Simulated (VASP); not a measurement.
MoSeS: single point with PBEsol+D3(BJ)

Slab: MoSeS, a slab with vacuum.

```xyz
3
Lattice="3.1496 0.0000 0.0000 -1.5748 2.7277 0.0000 0.0000 0.0000 24.5400" Properties=species:S:1:pos:R:3 pbc="T T T"
S     1.5748    0.9092   13.9101
Mo    0.0000    1.8184   15.4468
Se    1.5748    0.9092   17.1606
```

The cell was built by a generator and needn't be a form met in nature.

* Program: VASP 6.6.1
* Task: single point
* Functional: PBEsol
* Dispersion: D3(BJ)
* Potentials or basis: VASP PAW PBE potentials, release 64 (S, Mo_sv, Se)
* Cutoff: 520 eV
* k mesh: 12 × 12 × 1
* Occupations: gaussian, width 0.04 eV
* Spin: no spin polarisation
* Dipole correction: yes
* Further INCAR settings: ALGO = Normal; EDIFF = 1e-06; NBANDS = 20

| Item | Value |
| --- | --- |
| Largest force | 0.069 eV/Å |
| Band gap on the k mesh | 1.68 eV, indirect (least direct gap 1.90 eV) |
| Dispersion energy per atom | -0.275 eV |

Forces on the atoms (eV/Å):
```
S    0.000  0.000 -0.069
Mo   0.000  0.000  0.007
Se   0.000  0.000  0.063
```

Levels at points of the mesh, in eV from the valence-band top:
```
           k point  band 9  band 10  band 11  band 12  band 13  band 14  band 15  band 16  band 17  band 18
(0.00, 0.00, 0.00)   -2.39    -2.20    -1.04    -1.04    -0.26     3.09     3.09     3.47     3.47     4.82
(0.50, 0.00, 0.00)   -4.09    -2.99    -2.08    -0.70    -0.52     2.43     2.75     3.85     4.45     6.00
```

Run time: 2.5 min on 1 thread of Intel(R) Xeon(R) Platinum 8488C (Sapphire Rapids), with other jobs on the host, peak memory 0.36 GiB.

Caveat: the PAW data sets were made with another functional, which shifts forces and pressure a little. As with any semilocal functional, this PBEsol gap is likely too small.
